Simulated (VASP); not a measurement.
Here is the system:

```xyz
71
Lattice="9.6498 0.0000 0.0000 0.0000 9.6498 0.0000 0.0000 0.0000 9.7143" Properties=species:S:1:pos:R:3 pbc="T T T"
Sn     0.0000     0.0000     0.0000
Sn     2.4125     2.4125     1.6191
Sn     0.0000     0.0000     3.2381
Sn     2.4125     2.4125     4.8572
Sn     0.0000     0.0000     6.4762
Sn     2.4125     2.4125     8.0953
Sn     0.0000     4.8249     0.0000
Sn     2.4125     7.2374     1.6191
Sn     0.0000     4.8249     3.2381
Sn     2.3980     7.1980     4.8452
Sn     0.0000     4.8249     6.4762
Sn     2.4125     7.2374     8.0953
Sn     4.8249     0.0000     0.0000
Sn     7.2374     2.4125     1.6191
Sn     4.8249     0.0000     3.2381
Sn     7.2374     2.4125     4.8572
Sn     4.8249     0.0000     6.4762
Sn     7.2374     2.4125     8.0953
Sn     4.8249     4.8249     0.0000
Sn     7.2374     7.2374     1.6191
Sn     4.8135     4.7862     3.2115
Sn     7.2374     7.2374     4.8572
Sn     4.7883     4.8367     6.4789
Sn     7.2374     7.2374     8.0953
O      1.4812     1.4812     0.0000
O      3.8937     0.9312     1.6191
O      0.9312     3.8937     1.6191
O      3.3437     3.3437     0.0000
O      1.4812     1.4812     3.2381
O      3.8937     0.9312     4.8572
O      0.9312     3.8937     4.8572
O      3.3007     3.3657     3.2404
O      1.4812     1.4812     6.4762
O      3.8937     0.9312     8.0953
O      0.9312     3.8937     8.0953
O      3.3464     3.3057     6.4382
O      1.4812     6.3062     0.0000
O      3.8474     5.7594     1.6388
O      0.9312     8.7186     1.6191
O      3.3437     8.1686     0.0000
O      1.5205     6.3420     3.2006
O      0.9312     8.7186     4.8572
O      3.3227     8.2037     3.1945
O      1.5094     6.3230     6.4828
O      3.8596     5.7134     8.0568
O      0.9312     8.7186     8.0953
O      3.3289     8.1285     6.5251
O      6.3062     1.4812     0.0000
O      8.7186     0.9312     1.6191
O      5.7561     3.8937     1.6191
O      8.1686     3.3437     0.0000
O      6.3062     1.4812     3.2381
O      8.7186     0.9312     4.8572
O      5.7674     3.8472     4.8174
O      8.1686     3.3437     3.2381
O      6.3062     1.4812     6.4762
O      8.7186     0.9312     8.0953
O      5.7561     3.8937     8.0953
O      8.1686     3.3437     6.4762
O      6.3062     6.3062     0.0000
O      8.7186     5.7561     1.6191
O      5.7561     8.7186     1.6191
O      8.1686     8.1686     0.0000
O      6.3373     6.2799     3.2503
O      8.7186     5.7561     4.8572
O      5.7561     8.7186     4.8572
O      8.1686     8.1686     3.2381
O      6.2840     6.3371     6.5128
O      8.7186     5.7561     8.0953
O      5.7561     8.7186     8.0953
O      8.1686     8.1686     6.4762
```
Cell charge +1.

Method: PBE GGA, VASP's PBE PAW potentials (set 64) (plane waves; VASP). Run with PREC = Normal, LREAL = Auto, ISYM = 0, NELECT = 377.0, EDIFF = 1E-5, 400 eV cut-off, 1×1×1 Γ-centred mesh, Gaussian smearing of 0.050 eV, potentials Sn O. Starting moments (MAGMOM): 71*0.0423. The cell's moment is fixed (NUPDOWN = 3). This holds the defect in an excited high-spin state with three unpaired electrons, not in its ground state: the highest filled spin-up level ends at 5.54 eV, above the lowest empty spin-down level at 3.60 eV. The relaxed geometry and energy gain belong to this state.

At this cut-off the stress carries a Pulay error, which pulls relaxed volumes low. The cell is charged, with a uniform compensating background. The supercell is sampled at Γ alone, which is coarse: total energies, pressure and levels can be off, energies of defects by several tenths of an eV.

Q: The ions are relaxed. What does this cell relax into?

A: 
```xyz
71
Lattice="9.6498 0.0000 0.0000 0.0000 9.6498 0.0000 0.0000 0.0000 9.7143" Properties=species:S:1:pos:R:3 pbc="T T T"
Sn     0.0183     9.6267     9.7124
Sn     2.4078     2.4112     1.6158
Sn     9.6194     0.0274     3.2221
Sn     2.4034     2.3996     4.8559
Sn     9.6190     0.0277     6.4877
Sn     2.4058     2.4117     8.0963
Sn     9.6440     4.8276     9.7130
Sn     2.4170     7.2303     1.6194
Sn     9.6462     4.8143     3.2395
Sn     2.3054     7.3404     4.8559
Sn     9.6463     4.8150     6.4710
Sn     2.4165     7.2296     8.0935
Sn     4.8188     0.0022     9.7128
Sn     7.2382     2.4072     1.6132
Sn     4.8321     9.6485     3.2404
Sn     7.2366     2.4093     4.8554
Sn     4.8306     0.0003     6.4711
Sn     7.2392     2.4074     8.0979
Sn     4.8291     4.8178     9.7139
Sn     7.2345     7.2392     1.6145
Sn     4.8454     4.8022     3.2035
Sn     7.2478     7.2442     4.8551
Sn     4.8455     4.8021     6.5089
Sn     7.2342     7.2390     8.0956
O      1.4762     1.4695     9.7134
O      3.8743     0.9222     1.6298
O      0.9382     3.8941     1.6200
O      3.3536     3.3404     9.7129
O      1.4762     1.4771     3.2331
O      3.8743     0.9209     4.8554
O      0.9324     3.8791     4.8551
O      3.3440     3.3592     3.2503
O      1.4755     1.4778     6.4780
O      3.8733     0.9235     8.0818
O      0.9363     3.8941     8.0919
O      3.3407     3.3619     6.4622
O      1.4775     6.3001     9.7139
O      3.8915     5.7539     1.6113
O      0.9432     8.7024     1.6417
O      3.3455     8.1699     9.7134
O      1.5313     6.2604     3.2698
O      0.8865     8.7592     4.8548
O      3.3862     8.1136     3.2706
O      1.5292     6.2629     6.4426
O      3.8949     5.7571     8.1008
O      0.9431     8.7032     8.0692
O      3.3831     8.1164     6.4417
O      6.2925     1.4771     9.7122
O      8.7114     0.9349     1.6020
O      5.7629     3.8842     1.6138
O      8.1682     3.3539     9.7134
O      6.2927     1.4881     3.2411
O      8.7014     0.9444     4.8548
O      5.7357     3.9131     4.8561
O      8.1562     3.3539     3.2404
O      6.2926     1.4888     6.4701
O      8.7114     0.9350     8.1082
O      5.7621     3.8833     8.0989
O      8.1582     3.3530     6.4698
O      6.3069     6.2914     9.7126
O      8.7219     5.7713     1.6292
O      5.7533     8.7098     1.6189
O      8.1756     8.1696     9.7122
O      6.2838     6.3071     3.2499
O      8.7252     5.7717     4.8549
O      5.7677     8.7140     4.8563
O      8.1690     8.1713     3.2319
O      6.2877     6.3036     6.4601
O      8.7223     5.7711     8.0823
O      5.7524     8.7095     8.0911
O      8.1690     8.1717     6.4783
```
Cell charge +1. The cell ends with 3.00 μB, on the first 30 sites 0.03 0.03 0.03 0.02 0.03 0.03 0.03 0.03 0.03 0.05 0.03 0.03 0.03 0.03 0.03 0.04 0.03 0.03 0.03 0.03 0.14 0.02 0.14 0.03 0.03 0.03 0.03 0.03 0.03 0.03 μB.

Q: How much energy does the relaxation gain?

A: The energy (σ→0) changes by -9.3 meV/atom, in 20 ionic steps.

```tsv
step	E(σ→0) (eV)	max force (eV/Å)	pressure (GPa)	volume (Å³)
1	-444.5114	1.979	-4.81	904.59
2	-444.8965	1.792	-4.83	904.59
3	-445.0041	0.888	-4.92	904.59
4	-445.1002	0.333	-4.97	904.59
5	-445.1007	0.310	-4.97	904.59
6	-445.1270	0.189	-4.91	904.59
7	-445.1285	0.197	-4.90	904.59
8	-445.1423	0.114	-4.86	904.59
9	-445.1432	0.130	-4.84	904.59
10	-445.1533	0.103	-4.82	904.59
11	-445.1547	0.113	-4.80	904.59
12	-445.1611	0.060	-4.83	904.59
13	-445.1614	0.092	-4.83	904.59
14	-445.1646	0.056	-4.83	904.59
15	-445.1646	0.057	-4.83	904.59
16	-445.1666	0.051	-4.82	904.59
17	-445.1667	0.069	-4.81	904.59
18	-445.1683	0.032	-4.81	904.59
19	-445.1684	0.039	-4.81	904.59
20	-445.1693	0.024	-4.81	904.59
```

The cell is a supercell with a defect, built from SnO2 (rutile): vac_O, charge +1.
